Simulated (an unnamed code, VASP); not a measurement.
# HfMoS2O2 (1T-HfO2 under 2H-MoS2, AA'): VASP beside the unnamed code

Aim: how closely do two programs agree when they are given the same cell, functional and k mesh? The cell is taken from a series of runs on this material, whose earlier steps may have relaxed, scaled, displaced or heated it; both programs get it as it stands.

Method: plane waves, with VASP 6.6.1 beside it; PBE with D4 and PBE, spin-orbit coupling, in the unnamed code.

## (1) Set-up

The cell holds 6 atoms: 2 O, 1 Hf, 2 S and 1 Mo. Its edges and angles: a = 3.206 Å, b = 3.206 Å, c = 25.919 Å, α = 90.0°, β = 90.0°, γ = 120.0°. Vacuum lies along c.

As a file:

```xyz
6
Lattice="3.2064 0.0000 0.0000 -1.6032 2.7769 0.0000 0.0000 0.0000 25.9192" Properties=species:S:1:pos:R:3
O     1.6032    0.9256    9.0000
O     0.0000    1.8512   10.9704
Hf    0.0000    0.0000    9.9884
S     0.0000    0.0000   13.8253
S     0.0000    0.0000   16.9192
Mo    0.0000    1.8512   15.3705
```

## (2) VASP: single point, PBE with D4

A single point takes one fixed geometry, so differences don't come from the geometry; what else differs is listed under the comparison.

Lines of VASP's logs that name or quote its potential files are left out.

Input file INCAR:

```
SYSTEM = HfMoS2O2
PREC = Accurate
ENCUT = 520
EDIFF = 1E-06
NELM = 120
ISMEAR = -1
SIGMA = 0.05
LREAL = .FALSE.
ALGO = Normal
GGA = PE
IVDW = 13
NBANDS = 30
LASPH = .TRUE.
LORBIT = 11
LWAVE = .FALSE.
LCHARG = .FALSE.
ISIF = 2
LDIPOL = .TRUE.
IDIPOL = 3
DIPOL = 0.5 0.5 0.487
LVHAR = .TRUE.
GGA_COMPAT = .FALSE.
EFERMI = MIDGAP
NELMDL = -8
KPAR = 2
```

Input file POSCAR:

```
HfMoS2O2
1.0
    3.2064426997      0.0000000000      0.0000000000
   -1.6032213499      2.7768608338      0.0000000000
    0.0000000000      0.0000000000     25.9192405743
O Hf S Mo
2 1 2 1
Direct
    0.6666666667      0.3333333333      0.3472323957
    0.3333333333      0.6666666667      0.4232521913
    0.0000000000      0.0000000000      0.3853655831
    0.0000000000      0.0000000000      0.5333981598
    0.0000000000      0.0000000000      0.6527676043
    0.3333333333      0.6666666667      0.5930161186
```

Input file KPOINTS:

```
Automatic mesh
0
Gamma
18 18 1
0 0 0
```

PAW data sets: O, Hf_pv, S and Mo_sv (PBE family, release 64).

Launch:

```console
$ mpirun -np 2 vasp_std
```

Numbers of over 12 decimals in the logs are rounded to 6 here.

Output:

```text
[banner, memory and clock lines left out]
running    2 mpi-ranks, on    1 nodes
 distrk:  each k-point on    1 cores,    2 groups
 distr:  one band on    1 cores,    1 groups

 POSCAR found type information on POSCAR O HfS Mo
 POSCAR found :  4 types and       6 ions
 LDA part: xc-table for (Slater+PW92), standard interpolation
 POSCAR, INCAR and KPOINTS ok, starting setup
 FFT: planning ... GRIDC
 FFT: planning ... GRID_SOFT
 FFT: planning ... GRID
 WAVECAR not read
 entering main loop
       N       E                     dE             d eps       ncg     rms          rms(c)
DAV:   1     0.398897310755E+03    0.39890E+03   -0.24839E+04  2676   0.135E+03
DAV:   2    -0.229949074281E+02   -0.42189E+03   -0.41134E+03  2932   0.337E+02
DAV:   3    -0.575928905032E+02   -0.34598E+02   -0.34169E+02  2664   0.938E+01
DAV:   4    -0.585860980033E+02   -0.99321E+00   -0.98823E+00  2812   0.161E+01
DAV:   5    -0.586135872905E+02   -0.27489E-01   -0.27469E-01  2734   0.253E+00
DAV:   6    -0.586146215880E+02   -0.10343E-02   -0.10338E-02  2950   0.468E-01
DAV:   7    -0.586146511158E+02   -0.29528E-04   -0.29526E-04  2754   0.759E-02
DAV:   8    -0.586146524589E+02   -0.13431E-05   -0.13427E-05  2718   0.152E-02    0.623E+01
DAV:   9    -0.522104115754E+02    0.64042E+01   -0.37814E+01  2430   0.339E+01    0.507E+01
DAV:  10    -0.521798248322E+02    0.30587E-01   -0.63457E+00  2376   0.181E+01    0.273E+01
DAV:  11    -0.521600370006E+02    0.19788E-01   -0.42575E+00  2412   0.140E+01    0.842E+00
DAV:  12    -0.516301082520E+02    0.52993E+00   -0.13815E+00  2450   0.826E+00    0.140E+00
DAV:  13    -0.516391902999E+02   -0.90820E-02   -0.13085E-01  2568   0.169E+00    0.132E+00
DAV:  14    -0.516384504085E+02    0.73989E-03   -0.54655E-03  2694   0.426E-01    0.464E-01
[...]
DAV:  24    -0.516381773504E+02   -0.23427E-04   -0.91847E-07  1744   0.505E-03    0.426E-03
DAV:  25    -0.516382004475E+02   -0.23097E-04   -0.30040E-06  2034   0.661E-03    0.419E-03
DAV:  26    -0.516382087115E+02   -0.82641E-05   -0.50183E-07  1606   0.408E-03    0.226E-03
DAV:  27    -0.516382152926E+02   -0.65811E-05   -0.49497E-07  1600   0.266E-03    0.154E-03
DAV:  28    -0.516382189312E+02   -0.36386E-05   -0.16523E-07  1542   0.134E-03    0.797E-04
DAV:  29    -0.516382213120E+02   -0.23809E-05   -0.20559E-07  1412   0.235E-03    0.778E-04
DAV:  30    -0.516382225744E+02   -0.12624E-05   -0.76842E-08  1384   0.112E-03    0.362E-04
DAV:  31    -0.516382231177E+02   -0.54327E-06   -0.31760E-08  1284   0.566E-04
   1 F= -.53127465E+02 E0= -.53127465E+02  d E =-.336545E-07
```

Parts of OUTCAR (step 2):

```text
ion  position               nearest neighbor table
   1  0.667  0.333  0.347-   3 2.10   3 2.10   3 2.10
   2  0.333  0.667  0.423-   3 2.10   3 2.10   3 2.10
   3  0.000  0.000  0.385-   2 2.10   2 2.10   2 2.10   1 2.10   1 2.10   1 2.10
   4  0.000  0.000  0.533-   6 2.41   6 2.41   6 2.41
   5  0.000  0.000  0.653-   6 2.41   6 2.41   6 2.41
   6  0.333  0.667  0.593-   4 2.41   4 2.41   4 2.41   5 2.41   5 2.41   5 2.41

  LATTYP: Found a hexagonal cell.
 ALAT       =     3.2064426997
 C/A-ratio  =     8.0834878405

 Subroutine GETGRP returns: Found  6 space group operations
 (whereof  6 operations were pure point group operations)

The static configuration has the point symmetry C_3v.

 Found     37 irreducible k-points:

   k-points           NKPTS =     37   k-points in BZ     NKDIM =     37   number of bands    NBANDS=     30

   dimension x,y,z NGX =    24 NGY =   24 NGZ =  196
   dimension x,y,z NGXF=    48 NGYF=   48 NGZF=  392

   ENCUT  =  520.0 eV  38.22 Ry    6.18 a.u.   5.96  5.96 48.19*2*pi/ulx,y,z

   NELECT =      48.0000    total number of electrons

 k-points in reciprocal lattice and weights: Automatic mesh
   0.00000000  0.00000000  0.00000000       0.003
   0.05555556 -0.00000000  0.00000000       0.019
   0.11111111 -0.00000000  0.00000000       0.019
   0.16666667  0.00000000  0.00000000       0.019
   0.22222222  0.00000000  0.00000000       0.019
   0.27777778  0.00000000  0.00000000       0.019
   0.33333333 -0.00000000  0.00000000       0.019
   0.38888889 -0.00000000  0.00000000       0.019
   0.44444444  0.00000000  0.00000000       0.019
[...]
0.33333333  0.27777778  0.00000000       0.037
   0.33333333  0.33333333  0.00000000       0.006

 dipolmoment           0.000000      0.000000     -0.005581 electrons x Angstroem

 average (electrostatic) potential at core
       1 -76.4677       2 -76.5080       3 -43.8813       4 -92.7318       5 -92.7236
       6 -83.0827

 E-fermi :  -0.5774

 k-point     1 :       0.0000    0.0000    0.0000
  band No.  band energies     occupation
    ...
     20      -3.6609      2.00000
     21      -3.0310      2.00000
     22      -3.0310      2.00000
     23      -2.9145      2.00000
     24      -1.2928      2.00000
     25       1.2579      0.00000
     26       1.2579      0.00000
     27       1.5387      0.00000
     28       1.5387      0.00000
     29       1.8309      0.00000
    ...

 k-point     2 :       0.0556   -0.0000    0.0000
  band No.  band energies     occupation
    ...
     20      -3.7069      2.00000
     21      -3.3412      2.00000
     22      -3.1039      2.00000
     23      -2.6478      2.00000
     24      -1.3229      2.00000
     25       1.1947      0.00000
     26       1.3407      0.00000
     27       1.4214      0.00000
     28       1.4880      0.00000
     29       1.8231      0.00000
    ...

 k-point     3 :       0.1111   -0.0000    0.0000
  band No.  band energies     occupation
    ...
     20      -3.8298      2.00000
     21      -3.6369      2.00000
     22      -3.2984      2.00000
     23      -2.4531      2.00000
     24      -1.4326      2.00000
     25       1.0896      0.00000
     26       1.1647      0.00000
     27       1.3489      0.00000
     28       1.5604      0.00000
     29       1.7923      0.00000
    ...

  DFT-D4 for vdW energy calculation

  Edisp (eV):   -1.48924

  Total      -0.81640    -0.81640    -0.52235     0.00000     0.00000     0.00000
  in kB      -5.66776    -5.66776    -3.62635     0.00000     0.00000     0.00000
  external pressure =       -4.99 kB  Pullay stress =        0.00 kB

  energy-cutoff  :      520.00
  volume of cell :      230.78
      direct lattice vectors                 reciprocal lattice vectors
     3.206442700  0.000000000  0.000000000     0.311872094  0.180059438  0.000000000
    -1.603221350  2.776860834  0.000000000     0.000000000  0.360118875  0.000000000
     0.000000000  0.000000000 25.919240574     0.000000000  0.000000000  0.038581377

 POSITION                                       TOTAL-FORCE (eV/Angst)
 -----------------------------------------------------------------------------------
      1.60322      0.92562      9.00000        -0.000000      0.000000      0.211564
     -0.00000      1.85124     10.97038        -0.000000      0.000000     -0.213335
      0.00000      0.00000      9.98838         0.000000     -0.000000     -0.003211
      0.00000      0.00000     13.82528         0.000000     -0.000000      0.020196
      0.00000      0.00000     16.91924         0.000000     -0.000000     -0.017229
     -0.00000      1.85124     15.37053         0.000000     -0.000000      0.002015
 -----------------------------------------------------------------------------------
    total drift:                                0.000000     -0.000000      0.000136

  FREE ENERGIE OF THE ION-ELECTRON SYSTEM (eV)
  ---------------------------------------------------
  free  energy   TOTEN  =       -53.1274647810 eV

  energy  without entropy=      -53.1274647473  energy(sigma->0) =      -53.12746476

 vacuum level on the upper side and lower side of the slab         4.501         4.615

 total charge
# of ion       s       p       d       tot
------------------------------------------
    1        1.566   3.507   0.000   5.073
    2        1.567   3.510   0.000   5.078
    3        0.320   6.686   1.515   8.522
    4        1.363   2.339   0.000   3.702
    5        1.362   2.337   0.000   3.700
    6        2.288   6.214   3.925  12.426
--------------------------------------------------
tot          8.466  24.594   5.440  38.501

[... 3 further parts left out ...]
```

This run has no spin polarisation, so a moment on Mo, if there is one, isn't seen.

## (3) the unnamed code: single point, PBE with D4

The unnamed code runs on its default PAW (the set named soft_2) files.

The same cell, functional, mesh and smearing now go to the unnamed code, which takes its cutoff from its data sets.

Input file input.yaml:

```yaml
crystal:
  lattice:
    - [3.2064426997, 0.0, 0.0]
    - [-1.6032213499, 2.7768608338, 0.0]
    - [0.0, 0.0, 25.9192405743]
  atoms:
    - { symbol: O, position: [0.6666666667, 0.3333333333, 0.3472323957] }
    - { symbol: Hf, position: [0.0, 0.0, 0.3853655831] }
    - { symbol: O, position: [0.3333333333, 0.6666666667, 0.4232521913] }
    - { symbol: S, position: [0.0, 0.0, 0.5333981598] }
    - { symbol: Mo, position: [0.3333333333, 0.6666666667, 0.5930161186] }
    - { symbol: S, position: [0.0, 0.0, 0.6527676043] }
kpoints:
  mp_grid: { grid: [18, 18, 1] }
  band_path:
    path: [[0, 0, 0], [0.5, 0, 0], [0.33333333, 0.33333333, 0], [0, 0, 0]]
    npoints: 16
hamiltonian:
  xc: pbe
  dispersion: d4
scf:
  occupations: { method: fermi_dirac, width: 0.05 }
  convergence: { dr2_threshold: 1.0e-10 }
efield:
  axis: 3
  dipole_correction: true
  ramp_position: 0.97
  ramp_width: 0.06
  amplitude: 0
output:
  dos: { projected: true, e_range: [-6, 5] }
  bader: true
  write_potential: true
  write_density: true
  volumetric_format: npy
  elf: true
```

Launch:

```console
$ dft run input.yaml --threads 4 --pin off --max-ram 6144MiB --backend cpu --events-out ev --progress --plain --runs-dir out
```

Output:

```text
Engine: dft, aarch64-unknown-linux-gnu
Pseudopotentials: kind: paw
Pseudopotential: O, paw, valence charge 6, recommended cutoff 420 eV (normal), O.paw
Pseudopotential: Hf, paw, valence charge 26, recommended cutoff 420 eV (normal), Hf.paw
Pseudopotential: S, paw, valence charge 6, recommended cutoff 420 eV (normal), S.paw
Pseudopotential: Mo, paw, valence charge 14, recommended cutoff 420 eV (normal), Mo.paw
Functional definition: PBE
  parameter kappa = 0.804
  parameter beta = 0.066725
  exchange = pbe_x(kappa = kappa, mu = beta*pi^2/3)
  correlation = pbe_c(beta = beta)
Crystal: 6 atoms, lattice volume = 230.781 Å³
Basis set: ecut = 420 eV, 4575 PW (Γ)
Bands: 39, of which v1, the nominal top of the filled ones, is band 32 counted from 1 (31 counted from 0)
Symmetry: 6 space group operations
Space group: P3m1 (ITA 156), of the structure as read, at distance tolerance 6.1e-5 Å
k-points: 37 of 324 (time reversal used)
Non-local potential: O, projectors of the file, l = 0: 2, l = 1: 2, l = 2: 1
Non-local potential: Hf, projectors of the file, l = 0: 3, l = 1: 2, l = 2: 2, l = 3: 3
Non-local potential: S, projectors of the file, l = 0: 2, l = 1: 2, l = 2: 2
Non-local potential: Mo, projectors of the file, l = 0: 3, l = 1: 2, l = 2: 2, l = 3: 1
PAW form: soft (Blöchl's): semilocal exchange-correlation on the pseudo side does not see the compensation charge
PAW one-centre angular grid: O, 110 points (default); XC on 64 Gauss nodes
PAW one-centre angular grid: Hf, 590 points (default); XC on 64 Gauss nodes
PAW one-centre angular grid: S, 110 points (default); XC on 64 Gauss nodes
PAW one-centre angular grid: Mo, 590 points (default); XC on 64 Gauss nodes
Initial density: superposition of atomic densities (neutral atoms: chi_scale 0, normalization atom), corrected by the library's trained network
Initial wavefunctions: pseudopotential atomic-orbital guess
Functional: x = pbe(κ = 0.804, μ = 0.219515), c = pbe(β = 0.066725)
SCF iter   1: F=—  HF=-23625.226721 eV  |F-HF|=—  |Δ(HF+E_count)|=         —  Δρ=2.94e-3  dr2=1.95e-2  ethr=1.77e-3  p=0.022 e·Å  D=1.73e-2 V/Å  ΔV_dip=-0.45 eV  dr2_dipole=4.31e-3  V_vac-E_F(+/−)=5.12/5.57 eV  ⟨swp⟩=10.6  Hψ=7137  notcnv=0
efield: sawtooth ramp at fractional position 0.9700 (set: `efield.ramp_position`, or a place that a band, a saddle search or an elastic batch's reference lends), width 0.0600; the density the first Hamiltonian is built on has a dipole p = 0.022 e·Å; the dipole correction subtracts the counter field D = 1.73e-2 V/Å, which shifts the + side's vacuum level by -0.45 eV against the − side's; the planar-averaged density in the ramp window peaks in size at 1.5e-5 e/Å³
preconditioner: auto → Resta (q_TF=auto, 2.203 Å⁻¹)  ε∞=3.3  [insulator: Δε(μ)=1.381 eV  Ē_g=11.223 eV  σ=0.050 eV  W_gap=1.00  n_scr=18 (ndim 8)  ℏωp=16.9 eV  f_vac=0.587  D(μ)=0.00/eV (n_scr^D=0)  ε∞_Penn≈3.3  vacuum switching on, ρ_ref=9.1e-3 e/Å³]
SCF iter   2: F=—  HF=-23625.233904 eV  |F-HF|=—  |Δ(HF+E_count)|=   7.18e-3  Δρ=1.79e-3  dr2=1.49e-2  ethr=3.05e-5  p=0.004 e·Å  D=2.78e-3 V/Å  ΔV_dip=-0.07 eV  dr2_dipole=2.21e-3  V_vac-E_F(+/−)=5.21/5.28 eV  ⟨swp⟩=2.2  Hψ=3018  notcnv=0  defer=39
SCF iter   3: F=—  HF=-23625.233582 eV  |F-HF|=—  |Δ(HF+E_count)|=   3.22e-4  Δρ=1.16e-3  dr2=1.67e-3  ethr=2.34e-5  p=0.010 e·Å  D=8.12e-3 V/Å  ΔV_dip=-0.21 eV  dr2_dipole=1.94e-4  V_vac-E_F(+/−)=5.13/5.34 eV  ⟨swp⟩=2.0  Hψ=1577  notcnv=0  defer=39
SCF iter   4: F=—  HF=-23625.235198 eV  |F-HF|=—  |Δ(HF+E_count)|=   1.62e-3  Δρ=4.48e-4  dr2=4.22e-4  ethr=2.61e-6  p=0.006 e·Å  D=4.95e-3 V/Å  ΔV_dip=-0.13 eV  dr2_dipole=1.07e-7  V_vac-E_F(+/−)=5.12/5.25 eV  ⟨swp⟩=2.5  Hψ=2467  notcnv=0  defer=39
SCF iter   5: F=—  HF=-23625.235226 eV  |F-HF|=—  |Δ(HF+E_count)|=   2.81e-5  Δρ=8.56e-5  dr2=2.13e-5  ethr=6.60e-7  p=0.005 e·Å  D=4.28e-3 V/Å  ΔV_dip=-0.11 eV  dr2_dipole=3.58e-8  V_vac-E_F(+/−)=5.11/5.22 eV  ⟨swp⟩=2.2  Hψ=2290  notcnv=0  defer=39
SCF iter   6: F=—  HF=-23625.235229 eV  |F-HF|=—  |Δ(HF+E_count)|=   2.72e-6  Δρ=4.54e-5  dr2=6.98e-6  ethr=3.32e-8  p=0.005 e·Å  D=4.25e-3 V/Å  ΔV_dip=-0.11 eV  dr2_dipole=1.55e-8  V_vac-E_F(+/−)=5.11/5.22 eV  ⟨swp⟩=2.2  Hψ=2296  notcnv=0  defer=39
SCF iter   7: F=—  HF=-23625.235231 eV  |F-HF|=—  |Δ(HF+E_count)|=   2.55e-6  Δρ=3.05e-5  dr2=3.30e-6  ethr=1.09e-8  p=0.005 e·Å  D=4.17e-3 V/Å  ΔV_dip=-0.11 eV  dr2_dipole=1.17e-10  V_vac-E_F(+/−)=5.10/5.21 eV  ⟨swp⟩=2.0  Hψ=2286  notcnv=0  defer=39
SCF iter   8: F=—  HF=-23625.235105 eV  |F-HF|=—  |Δ(HF+E_count)|=   1.27e-4  Δρ=9.64e-6  dr2=3.38e-7  ethr=5.16e-9  p=0.005 e·Å  D=4.15e-3 V/Å  ΔV_dip=-0.11 eV  dr2_dipole=2.57e-9  V_vac-E_F(+/−)=5.10/5.21 eV  ⟨swp⟩=2.0  Hψ=1889  notcnv=0  defer=39
SCF iter   9: F=—  HF=-23625.235105 eV  |F-HF|=—  |Δ(HF+E_count)|=   5.34e-8  Δρ=7.56e-6  dr2=1.70e-7  ethr=5.27e-10  p=0.005 e·Å  D=4.14e-3 V/Å  ΔV_dip=-0.11 eV  dr2_dipole=5.06e-9  V_vac-E_F(+/−)=5.10/5.21 eV  ⟨swp⟩=2.1  Hψ=2289  notcnv=0  defer=39
SCF iter  10: F=—  HF=-23625.235105 eV  |F-HF|=—  |Δ(HF+E_count)|=   1.89e-8  Δρ=1.61e-6  dr2=3.47e-9  ethr=2.66e-10  p=0.005 e·Å  D=4.12e-3 V/Å  ΔV_dip=-0.11 eV  dr2_dipole=1.09e-10  V_vac-E_F(+/−)=5.10/5.21 eV  ⟨swp⟩=2.0  Hψ=2195  notcnv=0  defer=39
SCF iter  11: F=—  HF=-23625.235105 eV  |F-HF|=—  |Δ(HF+E_count)|=   6.11e-9  Δρ=4.35e-7  dr2=7.16e-10  ethr=5.43e-12  p=0.005 e·Å  D=4.12e-3 V/Å  ΔV_dip=-0.11 eV  dr2_dipole=4.39e-11  V_vac-E_F(+/−)=5.10/5.21 eV  ⟨swp⟩=3.5  Hψ=3194  notcnv=0  defer=39
SCF iter  12: F=—  HF=-23625.235105 eV  |F-HF|=—  |Δ(HF+E_count)|=  2.55e-10  Δρ=3.12e-7  dr2=1.18e-9  ethr=1.12e-12  p=0.005 e·Å  D=4.12e-3 V/Å  ΔV_dip=-0.11 eV  dr2_dipole=2.61e-10  V_vac-E_F(+/−)=5.10/5.21 eV  ⟨swp⟩=2.0  Hψ=2288  notcnv=0  defer=39
SCF iter  13: F=-23625.235105 eV  HF=-23625.235105 eV  |F-HF|=9.46e-11  |Δ(HF+E_count)|=  1.24e-10  Δρ=7.12e-8  dr2=1.27e-11  ethr=1.00e-12  p=0.005 e·Å  D=4.12e-3 V/Å  ΔV_dip=-0.11 eV  dr2_dipole=3.57e-13  V_vac-E_F(+/−)=5.10/5.21 eV  ⟨swp⟩=8.4  Hψ=4635  notcnv=0
SCF 1 converged in 13 iterations: F = -23625.235105 eV  dr2 = 1.27e-11
  greatest PAW one-centre occupation: 0.999 electrons in one spin orbital (limit 2), on the Hf atom at site 1 (counted from 0), in its partial waves of l = 0
NSCF: frozen V_eff on 49 k-points
efield: sawtooth ramp at fractional position 0.9700 (kept from the solve that this one continues, or follows in the run), width 0.0600; the density the first Hamiltonian is built on has a dipole p = 0.005 e·Å; the dipole correction subtracts the counter field D = 4.12e-3 V/Å, which shifts the + side's vacuum level by -0.11 eV against the − side's; the planar-averaged density in the ramp window peaks in size at 1.2e-6 e/Å³
WARN: The output density's exchange-correlation potential varies sharply where the density is thin. Do not read a vacuum level from v_tot or v_xc, or from such a field of the output density. On a cell that repeats whose density bears no net charge and no dipole along the vacuum's axis use v_es (v_loc + v_h of the components); under efield.dipole_correction with no amplitude use v_es + v_field, which holds any externa [...]
SCF converged after 13 iterations
Free energy (F): -23625.235105 eV
Harris-Foulkes:  -23625.235105 eV  (|F-HF|=9.46e-11)
Internal energy: -23625.235105 eV  (E = F + TS)
E sigma→0 (E₀):  -23625.235105 eV
Entropy (-TS):   -0.000000 eV (-0.000 meV/atom)
Fermi energy:    1.851178 eV
Dipole field:    D = 0.004117 V/Å  (p = 0.005251 e·Å, saw-weighted, corrected)
Work function:   Φ+ = 5.1034 eV   Φ− = 5.2101 eV
Levels:          The Fermi level and band energies are counted from a zero that moves with the ramp; work functions are not
--- Per-component energies (eV) ---
  E_band       = -947.327850
  E_kinetic    = 1426.998895
  E_local      = -82318.762699  (includes V_loc(G=0)·N_el)
  E_nonlocal   = -947.665139
  E_hartree    = 40275.816563
  E_xc         = -825.719343
  E_vxc        = -858.902008  (∫ρ·V_xc dr)
  E_paw        = -11645.260388  (= ΣΔE_a)
  E_vpaw       = 1199.158482  (= ΣTr[D̂ρ^β])
  E_aug_tail   = 0.004962  (compensation charges beyond the density's cutoff)
  E_efield     = 0.000011  (sawtooth field / dipole correction)
  E_vefield    = 0.206883  (∫n·V_field dr)
  E_ewald      = 30410.838007
  E_disp       = -1.485975  (pairwise vdW)
  E_smearing   = -0.000000  (= −TS)
  E_closure    = -0.000000  (closes the sum)
  Σ components = -23625.235105   (vs F -23625.235105, Δ=0.00e0)
--- Band table (eV; the first three rows and the last of 37) ---
  k-point 0: bands = [... 28 lower, -0.6046, -0.6046, -0.4689, 1.1423, 3.6859, 3.6859, 3.9690, 3.9690, ... 3 higher]
  k-point 1: bands = [... 28 lower, -0.9000, -0.6774, -0.2107, 1.1123, 3.6217, 3.7686, 3.8506, 3.9177, ... 3 higher]
  k-point 2: bands = [... 28 lower, -1.1605, -0.8717, -0.0152, 1.0027, 3.5142, 3.5923, 3.7778, 3.9880, ... 3 higher]
  k-point 36: bands = [... 28 lower, -1.7093, -1.6202, -1.0539, 0.9394, 2.5279, 4.1062, 4.1754, 4.6287, ... 3 higher]
--- Bader charges: 6 sites ---
  site symbol  charge [e]  shift [e]
     0      O     -1.2944     0.0029
     1     Hf      2.5889     0.0059
     2      O     -1.2985     0.0030
     3      S     -0.6207     0.0010
     4     Mo      1.2492     0.0019
     5      S     -0.6245     0.0009
  estimated error of the sums over rays = 5.2e-4 e
```

Run time: 29 s. Hardware: 4 threads of Arm Neoverse V1, shared host.

## (4) Side by side

Known differences besides the potentials themselves: the data sets hold 64 valence electrons in the unnamed code (on its default PAW (the set named soft_2) files) and 48 in VASP; the cutoff is 420 eV in the unnamed code and 520 eV in VASP. Total energies have different zeros and are not compared.

The two programs side by side:

| quantity | unnamed code | VASP | difference |
| --- | --- | --- | --- |
| gap on the k mesh (eV) | 1.386 | 1.399 | -0.013 |

A gap on the mesh is an upper bound, since the band edges may lie between its points; neither run holds spin-orbit coupling, which can move the band edges of a compound of Hf. Where the cell holds vacuum, a pressure given here is an average over it and none of the material.

(Part 1 of 2 ends here.)

[Lines on the potential files, build, host, timing and source positions are cut from VASP's logs without a mark.]

[Logs are printed without paths, hosts, clocks, repeated set-up lines and the standing remarks that a program may print on its own settings, such as how far it seeks lower states.]

[Hosts, paths, dates, database ids (printed as entryN), source tags and the programs' standing remarks are cut or masked in the printed files.]

[VASP runs that did not converge can be left out without a line of their own.]
